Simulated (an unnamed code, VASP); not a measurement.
# Cross-check of Ta2CS2 (Ta2CS2 MXene monolayer) between VASP and the unnamed code, part 2 of 2

One calculation is typed for both programs; each brings its own data sets. How far apart do they land? Of the first pair: The structure shown is the start of the unnamed-code relaxation below; VASP solves that cell, so the two are compared at the walk's first step.

VASP 6.6.1 and the unnamed code.

So far: Set-up; the unnamed code: relaxation, PBE with D3(BJ); VASP: single point, PBE with D3(BJ), start cell, pair 1.

### Step 3. VASP: single point, PBE with D3(BJ), start cell, pair 1 (continued)

Level of this step: PBE with D3(BJ); plane waves and PAW (S, Ta_pv, C) (VASP).

Numbers of over 12 decimals in the logs are rounded to 6 here.

OUTCAR, selected parts (step 3):

```text
ion  position               nearest neighbor table
   1  0.333  0.667  0.429-   3 2.58   3 2.58   3 2.58
   2  0.667  0.333  0.571-   4 2.58   4 2.58   4 2.58
   3  0.667  0.333  0.471-   5 2.26   5 2.26   5 2.26   1 2.58   1 2.58   1 2.58   4 3.15   4 3.15
                             4 3.15
   4  0.333  0.667  0.529-   5 2.26   5 2.26   5 2.26   2 2.58   2 2.58   2 2.58   3 3.15   3 3.15
                             3 3.15
   5  0.000  0.000  0.500-   4 2.26   3 2.26   4 2.26   3 2.26   3 2.26   4 2.26

  LATTYP: Found a hexagonal cell.
 ALAT       =     3.2260800000
 C/A-ratio  =    13.3959474037

 Subroutine GETGRP returns: Found 12 space group operations
 (whereof 12 operations were pure point group operations)

The static configuration has the point symmetry D_3d.

 Found     19 irreducible k-points:

   k-points           NKPTS =     19   k-points in BZ     NKDIM =     19   number of bands    NBANDS=     25

   dimension x,y,z NGX =    24 NGY =   24 NGZ =  324
   dimension x,y,z NGXF=    48 NGYF=   48 NGZF=  648

   ENCUT  =  520.0 eV  38.22 Ry    6.18 a.u.   6.00  6.00 80.35*2*pi/ulx,y,z

   NELECT =      38.0000    total number of electrons

 k-points in reciprocal lattice and weights: Automatic mesh
   0.00000000  0.00000000  0.00000000       0.007
   0.08333333  0.00000000  0.00000000       0.042
   0.16666667  0.00000000  0.00000000       0.042
   0.25000000  0.00000000  0.00000000       0.042
   0.33333333  0.00000000  0.00000000       0.042
   0.41666667  0.00000000  0.00000000       0.042
   0.50000000  0.00000000  0.00000000       0.021
   0.08333333  0.08333333  0.00000000       0.042
   0.16666667  0.08333333  0.00000000       0.083
[...]
0.33333333  0.25000000  0.00000000       0.083
   0.33333333  0.33333333  0.00000000       0.014

 dipolmoment           0.000000      0.000000      0.000000 electrons x Angstroem

 average (electrostatic) potential at core
       1 -94.5729       2 -94.5729       3 -46.6420       4 -46.6420       5 -58.1941

 E-fermi :  -2.9362

 k-point     1 :       0.0000    0.0000    0.0000
  band No.  band energies     occupation
    ...
     15      -4.5335      2.00000
     16      -4.5335      2.00000
     17      -3.6868      2.00000
     18      -3.1958      1.98893
     19      -3.1958      1.98893
     20      -2.8319      0.22091
     21      -2.8319      0.22091
     22      -1.2484      0.00000
     23      -1.2484      0.00000
     24      -0.8411      0.00000
    ...

 k-point     2 :       0.0833    0.0000    0.0000
  band No.  band energies     occupation
    ...
     15      -4.7494      2.00000
     16      -4.4930      2.00000
     17      -4.0028      2.00000
     18      -3.6698      2.00000
     19      -3.6234      2.00000
     20      -2.6641      0.00863
     21      -2.5018      0.00034
     22      -1.2639      0.00000
     23      -1.0562      0.00000
     24      -0.7050      0.00000
    ...

 k-point     3 :       0.1667    0.0000    0.0000
  band No.  band energies     occupation
    ...
     15      -5.3571      2.00000
     16      -4.9119      2.00000
     17      -4.5361      2.00000
     18      -4.0516      2.00000
     19      -3.9804      2.00000
     20      -2.5657      0.00121
     21      -2.2639      0.00000
     22      -1.2805      0.00000
     23      -0.8831      0.00000
     24      -0.5379      0.00000
    ...

 Edisp (eV)   -1.68431

  Total      -2.74182    -2.74182   -11.90141    -0.00000     0.00000     0.00000
  in kB     -11.27767   -11.27767   -48.95301    -0.00000     0.00000     0.00000
  external pressure =      -23.84 kB  Pullay stress =        0.00 kB

  energy-cutoff  :      520.00
  volume of cell :      389.52
      direct lattice vectors                 reciprocal lattice vectors
     3.226080000  0.000000000  0.000000000     0.309973714  0.178963422  0.000000000
    -1.613040000  2.793867000  0.000000000     0.000000000  0.357926845  0.000000000
     0.000000000  0.000000000 43.216398000     0.000000000  0.000000000  0.023139365

 POSITION                                       TOTAL-FORCE (eV/Angst)
 -----------------------------------------------------------------------------------
     -0.00000      1.86258     18.55000         0.000000      0.000000      1.950832
      1.61304      0.93129     24.66640        -0.000000     -0.000000     -1.950832
      1.61304      0.93129     20.33527        -0.000000      0.000000     -0.024210
     -0.00000      1.86258     22.88112         0.000000     -0.000000      0.024210
      0.00000      0.00000     21.60820        -0.000000      0.000000      0.000000
 -----------------------------------------------------------------------------------
    total drift:                                0.000000      0.000000     -0.000000

  FREE ENERGIE OF THE ION-ELECTRON SYSTEM (eV)
  ---------------------------------------------------
  free  energy   TOTEN  =       -47.0084749500 eV

  energy  without entropy=      -46.9923324012  energy(sigma->0) =      -47.00040368

 vacuum level on the upper side and lower side of the slab         2.357         2.357

 total charge
# of ion       s       p       d       tot
------------------------------------------
    1        1.365   2.309   0.000   3.674
    2        1.365   2.309   0.000   3.674
    3        0.286   6.213   2.282   8.781
    4        0.286   6.213   2.282   8.781
    5        0.862   1.532   0.000   2.394
--------------------------------------------------
tot          4.164  18.575   4.564  27.303

[... 3 further parts left out ...]
```

### Step 4. Comparison

Known differences besides the potentials themselves: the unnamed code cuts the interaction across the vacuum, VASP repeats the sheet with a dipole correction (LDIPOL); the data sets hold 42 valence electrons in the unnamed code (on its default PAW (the set named soft_2) files) and 38 in VASP; the cutoff is 420 eV in the unnamed code and 520 eV in VASP. Total energies have different zeros and are not compared.

Forces (eV/Å; atoms numbered as in POSCAR):

| atom | unnamed code x, y, z | VASP x, y, z |
| --- | --- | --- |
| S1 | 0.000, 0.000, 1.952 | 0.000, 0.000, 1.951 |
| S2 | 0.000, 0.000, -1.952 | 0.000, 0.000, -1.951 |
| Ta3 | 0.000, 0.000, 0.003 | 0.000, 0.000, -0.024 |
| Ta4 | 0.000, 0.000, -0.003 | 0.000, 0.000, 0.024 |
| C5 | 0.000, 0.000, 0.000 | 0.000, 0.000, 0.000 |

The forces differ by 9.9 meV/Å r.m.s., which is 1.4 % of the r.m.s. force of 0.712 eV/Å (both taken over all components). Where the cell holds vacuum, a pressure given here is an average over it and none of the material.

### Step 5. The unnamed code: relaxation, PBE with D3(BJ)

This run makes the geometry at which the two programs are then compared.

The structure compared here is the end of the unnamed-code relaxation.

This is the run of step 2 again, met here at its other cell.

### Step 6. VASP: single point, PBE with D3(BJ), relaxed cell, pair 2

The same cell, functional, mesh and smearing now go to VASP, with its own data sets.

File INCAR:

```
SYSTEM = Ta2CS2
PREC = Accurate
ENCUT = 520
EDIFF = 1E-06
NELM = 120
ISMEAR = -1
SIGMA = 0.05
LREAL = .FALSE.
ALGO = Normal
GGA = PE
IVDW = 12
NBANDS = 25
LASPH = .TRUE.
LORBIT = 11
LWAVE = .FALSE.
LCHARG = .FALSE.
ISIF = 2
LDIPOL = .TRUE.
IDIPOL = 3
DIPOL = 0.5 0.5 0.5
LVHAR = .TRUE.
GGA_COMPAT = .FALSE.
NELMDL = -8
KPAR = 2
```

File POSCAR:

```
Ta2CS2
1.0
    3.2578305269      0.0000000000      0.0000000000
   -1.6289152635      2.8213639975      0.0000000000
    0.0000000000      0.0000000000     43.2163980777
S Ta C
2 2 1
Direct
    0.3333333333      0.6666666667      0.4349246722
    0.6666666667      0.3333333333      0.5650753278
    0.6666666667      0.3333333333      0.4725747654
    0.3333333333      0.6666666667      0.5274252346
    0.0000000000      0.0000000000      0.5000000000
```

File KPOINTS:

```
Automatic mesh
0
Gamma
12 12 1
0 0 0
```

Potentials, in the order of the species: S, Ta_pv and C (PBE family, release 64).

On the command line:

```console
$ mpirun -np 2 vasp_std
```

The program printed:

```text
[... set-up lines as in an earlier step ...]
 entering main loop
       N       E                     dE             d eps       ncg     rms          rms(c)
DAV:   1     0.281872187773E+03    0.28187E+03   -0.17480E+04  1238   0.114E+03
DAV:   2    -0.187771183002E+02   -0.30065E+03   -0.29455E+03  1382   0.244E+02
DAV:   3    -0.499222600568E+02   -0.31145E+02   -0.30816E+02  1224   0.783E+01
DAV:   4    -0.508212443130E+02   -0.89898E+00   -0.89424E+00  1306   0.150E+01
[...]
DAV:  23    -0.457552208489E+02   -0.13518E-04   -0.18752E-07   732   0.198E-03    0.572E-04
DAV:  24    -0.457552330420E+02   -0.12193E-04   -0.37837E-07   776   0.229E-03    0.542E-04
DAV:  25    -0.457552335874E+02   -0.54547E-06   -0.29620E-08   628   0.918E-04
   1 F= -.47484974E+02 E0= -.47477276E+02  d E =-.153958E-01
```

OUTCAR, selected parts (step 6):

```text
 Edisp (eV)   -1.72974

  Total       0.09111     0.09111     0.06759    -0.00000     0.00000     0.00000
  in kB       0.36749     0.36749     0.27263    -0.00000     0.00000     0.00000
  external pressure =        0.34 kB  Pullay stress =        0.00 kB

 POSITION                                       TOTAL-FORCE (eV/Angst)
 -----------------------------------------------------------------------------------
     -0.00000      1.88091     18.79588         0.000000      0.000000     -0.006584
      1.62892      0.94045     24.42052        -0.000000     -0.000000      0.006584
      1.62892      0.94045     20.42298         0.000000      0.000000     -0.025718
     -0.00000      1.88091     22.79342        -0.000000     -0.000000      0.025718
      0.00000      0.00000     21.60820        -0.000000      0.000000      0.000000
 -----------------------------------------------------------------------------------
    total drift:                                0.000000      0.000000      0.000000

  FREE ENERGIE OF THE ION-ELECTRON SYSTEM (eV)
  ---------------------------------------------------
  free  energy   TOTEN  =       -47.4849741383 eV

  energy  without entropy=      -47.4695783490  energy(sigma->0) =      -47.47727624

[... 1 part as in an earlier step ...]

[... 2 further parts left out ...]
[key lines of the parts left out:]
E-fermi :  -3.0229
```

### Step 7. Differences

What differs besides the data sets and the points named for the pairs above, as far as they apply: the data sets hold 42 valence electrons in the unnamed code (on its default PAW (the set named soft_2) files) and 38 in VASP. Total energies have different zeros and are not compared.

The largest component of a force difference here is 26 meV/Å. Where the cell holds vacuum, a pressure given here is an average over it and none of the material.

### Step 8. Summary of results

```yaml
r_m_s_force_difference_single_point_pbe_with_d3_bj_start_cell_pair_1: 1.4 % of the r.m.s. force
r_m_s_force_difference_single_point_pbe_with_d3_bj_relaxed_cell_pair_2: 9.7 meV/Å
```

**Reading.** The r.m.s. force difference is 9.7 meV/Å (single point, PBE with D3(BJ), relaxed cell, pair 2), within the 12 meV/Å picked in this series as the mark of a large difference. The data sets hold unlike numbers of valence electrons (42 in the unnamed code and 38 in VASP), so part of the differences may come from the potentials. How closely two codes agree says nothing of how well the functional describes the real material.

[Lines on the potential files, build, host, timing and source positions are cut from VASP's logs without a mark.]

[Logs are printed without paths, hosts, clocks, repeated set-up lines and the standing remarks that a program may print on its own settings, such as how far it seeks lower states.]

[Hosts, paths, dates, database ids (printed as entryN), source tags and the programs' standing remarks are cut or masked in the printed files.]

[VASP runs that did not converge can be left out without a line of their own.]
